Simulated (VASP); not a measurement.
Here is a VASP 6.6.1 calculation.

Contents of INCAR:

```
SYSTEM = Li
  PREC = Accurate
  ENCUT = 520
  EDIFF = 1E-6
  ISMEAR = -1
  SIGMA = 0.06122561905347299
  LREAL = .False.
  LASPH = .True.
  NELM = 60
  ALGO = Normal
  ISIF = 2
  LWAVE = .False.
  LCHARG = .False.
  GGA = PE
  NBANDS = 8
```

The input KPOINTS:

```
regular mesh
0
Gamma
  22 22 22
  0 0 0
```

File POSCAR:

```
Li
1.0
    0.0000000000      2.1328308148      2.1328308148
    2.1328308148      0.0000000000      2.1328308148
    2.1328308148      2.1328308148      0.0000000000
Li
1
Direct
    0.0000000000      0.0000000000      0.0000000000
```

Potentials or basis: VASP PAW PBE potentials, release 64 (Li_sv).

Launch:

```sh
$ cat potpaw_PBE.64/Li_sv/POTCAR > POTCAR
$ mpirun -np 1 vasp_std > vasp.out
```

(1) Estimate the band gap on the k mesh.

Results:

(1) none (metal or under the smearing width).

The PBE single point behind this took 38 s on one MPI rank of Intel Xeon Platinum 8259CL (Skylake/Cascade Lake). The host was shared with other jobs, which can slow a run.
